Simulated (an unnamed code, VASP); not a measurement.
# AlPt3N: VASP beside the unnamed code, part 3 of 3

Wanted: the spread between two codes on one cell, functional and k mesh. The cell is generated by rule, not measured, and may not be a known phase. The cell is taken from a series of runs on this material, whose earlier steps may have relaxed, scaled, displaced or heated it; both programs get it as it stands.

VASP 6.6.1 and the unnamed code.

So far: Set-up; the unnamed code: zone-centre phonons, LDA; VASP: zone-centre phonons, LDA.

### Step 3. VASP: zone-centre phonons, LDA (continued)

Level of this step: LDA; plane waves and PAW (Al, Pt, N); invented cell (VASP).

Numbers of over 12 decimals in the logs are rounded to 6 here.

OUTCAR, selected parts (step 3):

```text
ion  position               nearest neighbor table
   1  0.000  0.000  0.000-   2 2.90   3 2.90   4 2.90   3 2.90   4 2.90   2 2.90   4 2.90   4 2.90
                             2 2.90   3 2.90   3 2.90   2 2.90
   2  0.500  0.500  0.000-   5 2.05   5 2.05   4 2.90   1 2.90   3 2.90   4 2.90   3 2.90   1 2.90
                             3 2.90   3 2.90   1 2.90   4 2.90   4 2.90   1 2.90
   3  0.500  0.000  0.500-   5 2.05   5 2.05   4 2.90   1 2.90   1 2.90   2 2.90   2 2.90   4 2.90
                             2 2.90   2 2.90   1 2.90   4 2.90   1 2.90   4 2.90
   4  0.000  0.500  0.500-   5 2.05   5 2.05   3 2.90   1 2.90   1 2.90   2 2.90   1 2.90   3 2.90
                             1 2.90   2 2.90   3 2.90   2 2.90   2 2.90   3 2.90
   5  0.500  0.500  0.500-   2 2.05   3 2.05   4 2.05   2 2.05   3 2.05   4 2.05

  LATTYP: Found a simple cubic cell.
 ALAT       =     4.1073061256

 Subroutine GETGRP returns: Found 48 space group operations
 (whereof 48 operations were pure point group operations)

The static configuration has the point symmetry O_h .

 Found     35 irreducible k-points:

   k-points           NKPTS =     35   k-points in BZ     NKDIM =     35   number of bands    NBANDS=     25

   dimension x,y,z NGX =    36 NGY =   36 NGZ =   36
   dimension x,y,z NGXF=    72 NGYF=   72 NGZF=   72

   ENCUT  =  600.0 eV  44.10 Ry    6.64 a.u.   8.20  8.20  8.20*2*pi/ulx,y,z

   NELECT =      38.0000    total number of electrons

 k-points in reciprocal lattice and weights: Automatic mesh
   0.00000000  0.00000000  0.00000000       0.002
   0.12500000  0.00000000  0.00000000       0.012
   0.25000000  0.00000000  0.00000000       0.012
   0.37500000  0.00000000  0.00000000       0.012
   0.50000000  0.00000000  0.00000000       0.006
   0.12500000  0.12500000  0.00000000       0.023
   0.25000000  0.12500000  0.00000000       0.047
   0.37500000  0.12500000  0.00000000       0.047
   0.50000000  0.12500000  0.00000000       0.023
[...]
0.50000000  0.50000000  0.37500000       0.012
   0.50000000  0.50000000  0.50000000       0.002

 average (electrostatic) potential at core
       1 -69.5203       2 -64.0807       3 -64.0807       4 -64.0807       5 -60.4197

 POSITION                                       TOTAL-FORCE (eV/Angst)
 -----------------------------------------------------------------------------------
      0.00000      0.00000      0.00000         0.000000      0.000000      0.000000
      2.05365      2.05365      0.00000         0.000000      0.000000      0.000000
      2.05365      0.00000      2.05365         0.000000      0.000000      0.000000
      0.00000      2.05365      2.05365         0.000000      0.000000      0.000000
      2.05365      2.05365      2.05365         0.000000      0.000000      0.000000
 -----------------------------------------------------------------------------------
    total drift:                                0.000000      0.000000      0.000000

 Eigenvectors and eigenvalues of the dynamical matrix
 ----------------------------------------------------

   1 f  =   11.203531 THz    70.393864 2PiTHz  373.709581 cm-1    46.334062 meV
             X         Y         Z           dx          dy          dz
      0.000000  0.000000  0.000000     0.000000    0.000000   -0.107481
      2.053653  2.053653  0.000000    -0.000000   -0.000000   -0.465424
      2.053653  0.000000  2.053653    -0.000000    0.000000    0.137968
      0.000000  2.053653  2.053653     0.000000   -0.000000    0.137968
      2.053653  2.053653  2.053653    -0.000000   -0.000000    0.856597

   2 f  =   11.203531 THz    70.393864 2PiTHz  373.709581 cm-1    46.334062 meV
             X         Y         Z           dx          dy          dz
      0.000000  0.000000  0.000000     0.107479   -0.000533    0.000000
      2.053653  2.053653  0.000000    -0.137967    0.000684   -0.000000
      2.053653  0.000000  2.053653    -0.137967   -0.002308   -0.000000
      0.000000  2.053653  2.053653     0.465418    0.000684    0.000000
      2.053653  2.053653  2.053653    -0.856586    0.004248    0.000000

   3 f  =   11.203531 THz    70.393864 2PiTHz  373.709581 cm-1    46.334062 meV
             X         Y         Z           dx          dy          dz
      0.000000  0.000000  0.000000     0.000533    0.107479   -0.000000
      2.053653  2.053653  0.000000    -0.000684   -0.137967   -0.000000
      2.053653  0.000000  2.053653    -0.000684    0.465418    0.000000
      0.000000  2.053653  2.053653     0.002308   -0.137967   -0.000000
      2.053653  2.053653  2.053653    -0.004248   -0.856586   -0.000000

   4 f  =    1.887086 THz    11.856909 2PiTHz   62.946401 cm-1     7.804356 meV
             X         Y         Z           dx          dy          dz
      0.000000  0.000000  0.000000    -0.003557    0.003044   -0.803173
      2.053653  2.053653  0.000000    -0.000613    0.000525    0.516031
      2.053653  0.000000  2.053653    -0.000613   -0.001955   -0.138431
      0.000000  2.053653  2.053653     0.002286    0.000525   -0.138431
      2.053653  2.053653  2.053653     0.000993   -0.000850    0.224196

   5 f  =    1.887086 THz    11.856909 2PiTHz   62.946401 cm-1     7.804356 meV
             X         Y         Z           dx          dy          dz
      0.000000  0.000000  0.000000    -0.420827   -0.684115   -0.000729
      2.053653  2.053653  0.000000    -0.072532   -0.117911    0.000468
      2.053653  0.000000  2.053653    -0.072532    0.439538   -0.000126
      0.000000  2.053653  2.053653     0.270377   -0.117911   -0.000126
      2.053653  2.053653  2.053653     0.117469    0.190963    0.000203

   6 f  =    1.887086 THz    11.856909 2PiTHz   62.946401 cm-1     7.804356 meV
             X         Y         Z           dx          dy          dz
      0.000000  0.000000  0.000000     0.684107   -0.420816   -0.004625
      2.053653  2.053653  0.000000     0.117910   -0.072530    0.002971
      2.053653  0.000000  2.053653     0.117910    0.270370   -0.000797
      0.000000  2.053653  2.053653    -0.439532   -0.072530   -0.000797
      2.053653  2.053653  2.053653    -0.190960    0.117466    0.001291

   7 f/i=    0.000571 THz     0.003591 2PiTHz    0.019062 cm-1     0.002363 meV
             X         Y         Z           dx          dy          dz
      0.000000  0.000000  0.000000     0.013611   -0.000911   -0.207376
      2.053653  2.053653  0.000000     0.036557   -0.002448   -0.556800
      2.053653  0.000000  2.053653     0.036557   -0.002447   -0.556964
      0.000000  2.053653  2.053653     0.036546   -0.002448   -0.556964
      2.053653  2.053653  2.053653     0.009789   -0.000655   -0.149137

   8 f/i=    0.000571 THz     0.003591 2PiTHz    0.019062 cm-1     0.002363 meV
             X         Y         Z           dx          dy          dz
      0.000000  0.000000  0.000000     0.206216   -0.021909    0.013631
      2.053653  2.053653  0.000000     0.553849   -0.058843    0.036600
      2.053653  0.000000  2.053653     0.553849   -0.058826    0.036611
      0.000000  2.053653  2.053653     0.553686   -0.058843    0.036611
      2.053653  2.053653  2.053653     0.148303   -0.015756    0.009803

   9 f/i=    0.000571 THz     0.003591 2PiTHz    0.019062 cm-1     0.002363 meV
             X         Y         Z           dx          dy          dz
      0.000000  0.000000  0.000000     0.021922    0.206665    0.000531
      2.053653  2.053653  0.000000     0.058877    0.555052    0.001424
      2.053653  0.000000  2.053653     0.058877    0.554889    0.001425
      0.000000  2.053653  2.053653     0.058859    0.555052    0.001425
      2.053653  2.053653  2.053653     0.015765    0.148625    0.000382

  10 f/i=    3.134874 THz    19.696997 2PiTHz  104.568156 cm-1    12.964793 meV
             X         Y         Z           dx          dy          dz
      0.000000  0.000000  0.000000    -0.000000    0.000000    0.000000
      2.053653  2.053653  0.000000    -0.222280    0.671131    0.000000
      2.053653  0.000000  2.053653     0.222280    0.000000   -0.013233
      0.000000  2.053653  2.053653    -0.000000   -0.671131    0.013233
      2.053653  2.053653  2.053653    -0.000000    0.000000    0.000000

  11 f/i=    3.134874 THz    19.696997 2PiTHz  104.568156 cm-1    12.964793 meV
             X         Y         Z           dx          dy          dz
      0.000000  0.000000  0.000000    -0.000000    0.000000    0.000000
      2.053653  2.053653  0.000000     0.671261    0.222236    0.000000
      2.053653  0.000000  2.053653    -0.671261    0.000000   -0.004390
      0.000000  2.053653  2.053653    -0.000000   -0.222236    0.004390
      2.053653  2.053653  2.053653    -0.000000    0.000000    0.000000

  12 f/i=    3.134874 THz    19.696997 2PiTHz  104.568156 cm-1    12.964793 meV
             X         Y         Z           dx          dy          dz
      0.000000  0.000000  0.000000     0.000000   -0.000000   -0.000000
      2.053653  2.053653  0.000000    -0.000008   -0.013942   -0.000000
      2.053653  0.000000  2.053653     0.000008    0.000000   -0.706969
      0.000000  2.053653  2.053653    -0.000000    0.013942    0.706969
      2.053653  2.053653  2.053653    -0.000000   -0.000000   -0.000000

  13 f/i=    3.870598 THz    24.319686 2PiTHz  129.109258 cm-1    16.007501 meV
             X         Y         Z           dx          dy          dz
      0.000000  0.000000  0.000000     0.002206    0.037441    0.546572
      2.053653  2.053653  0.000000    -0.001561   -0.026490    0.452495
      2.053653  0.000000  2.053653    -0.001561    0.030997   -0.386711
      0.000000  2.053653  2.053653     0.001826   -0.026490   -0.386711
      2.053653  2.053653  2.053653     0.001772    0.030073    0.439011

  14 f/i=    3.870598 THz    24.319686 2PiTHz  129.109258 cm-1    16.007501 meV
             X         Y         Z           dx          dy          dz
      0.000000  0.000000  0.000000    -0.039609   -0.545135    0.037503
      2.053653  2.053653  0.000000     0.028024    0.385694    0.031048
      2.053653  0.000000  2.053653     0.028024   -0.451305   -0.026534
      0.000000  2.053653  2.053653    -0.032791    0.385694   -0.026534
      2.053653  2.053653  2.053653    -0.031814   -0.437857    0.030122

  15 f/i=    3.870598 THz    24.319686 2PiTHz  129.109258 cm-1    16.007501 meV
             X         Y         Z           dx          dy          dz
      0.000000  0.000000  0.000000     0.546419   -0.039667    0.000512
      2.053653  2.053653  0.000000    -0.386602    0.028065    0.000424
      2.053653  0.000000  2.053653    -0.386602   -0.032840   -0.000362
      0.000000  2.053653  2.053653     0.452368    0.028065   -0.000362
      2.053653  2.053653  2.053653     0.438888   -0.031861    0.000411

 ELASTIC MODULI CONTR FROM IONIC RELAXATION (kBar)
 Direction    XX          YY          ZZ          XY          YZ          ZX
 --------------------------------------------------------------------------------
 XX           0.0000      0.0000      0.0000      0.0000      0.0000      0.0000
 YY           0.0000      0.0000      0.0000      0.0000      0.0000      0.0000
 ZZ           0.0000      0.0000      0.0000      0.0000      0.0000      0.0000
 XY           0.0000      0.0000      0.0000      0.0000      0.0000      0.0000
 YZ           0.0000      0.0000      0.0000      0.0000      0.0000      0.0000
 ZX           0.0000      0.0000      0.0000      0.0000      0.0000      0.0000
 --------------------------------------------------------------------------------
```

Energies printed during the response cycles are not total energies of the cell.

### Step 4. Side by side

Known differences besides the potentials themselves: the two LDA forms differ slightly; VASP's run holds the zone centre alone; the data sets hold 62 valence electrons in the unnamed code (on its default PAW (the set named soft_2) files) and 38 in VASP; the cutoff is 360 eV in the unnamed code and 600 eV in VASP; VASP's log shows a relativistic correction to its local exchange, the unnamed code's none; the unnamed code's log warns that its cutoff lies below the recommended one. Total energies have different zeros and are not compared.

The two programs side by side:

```tsv
quantity	unnamed code	VASP	difference
optical mode 1 to 3 (imaginary, printed as negative) (cm⁻¹)	-139.8	-129.1	-10.7
optical mode 4 to 6 (imaginary, printed as negative) (cm⁻¹)	-104.9	-104.6	-0.3
optical mode 7 to 9 (cm⁻¹)	56.6	62.9	-10.02 %
optical mode 10 to 12 (cm⁻¹)	346.9	373.7	-7.18 %
```

Modes are paired by rising frequency, not by their patterns, so a pair may set unlike modes beside each other; they are those without the splitting of longitudinal modes.

### Step 5. Results

```json
{"r.m.s. difference of the optical zone-centre modes, each program's sorted by frequency (zone-centre phonons, LDA)": "15 cm⁻¹", "difference in optical mode 7 to 9 (zone-centre phonons, LDA)": "-10.0 %"}
```

**Reading.** The r.m.s. difference of the optical zone-centre modes, each program's sorted by frequency is 15 cm⁻¹ (zone-centre phonons, LDA). The data sets hold unlike numbers of valence electrons (62 in the unnamed code and 38 in VASP), so part of the differences may come from the potentials. Among the rows given in per cent, the largest difference of the zone-centre phonons, LDA pair is in optical mode 7 to 9, -10.0 %. What causes the difference of the zone-centre phonons, LDA pair stays open here; the unnamed code's own log doubts the convergence of this run. How closely two codes agree says nothing of how well the functional describes the real material.

Run times and hardware (DFPT phonons, LDA, AlPt3N, 5 atoms, k-mesh 8×8×8), on shared hosts:

| program | cutoff | q-mesh | hardware | wall time |
| --- | --- | --- | --- | --- |
| VASP | 600 eV | – | 1 × NVIDIA H100 80GB HBM3 (shared with other runs) with 1 MPI rank × 3 threads of AMD EPYC 7R13 (Zen 3) | not given |
| unnamed code | 360 eV | 2×2×2 | 8 threads of Intel Xeon Platinum 8259CL at 2.50GHz (Skylake/Cascade Lake) | 2 min |

[Lines on the potential files, build, host, timing and source positions are cut from VASP's logs without a mark.]

[Logs are printed without paths, hosts, clocks, repeated set-up lines and the standing remarks that a program may print on its own settings, such as how far it seeks lower states.]

[Hosts, paths, dates, database ids (printed as entryN), source tags and the programs' standing remarks are cut or masked in the printed files.]

[VASP runs that did not converge can be left out without a line of their own.]
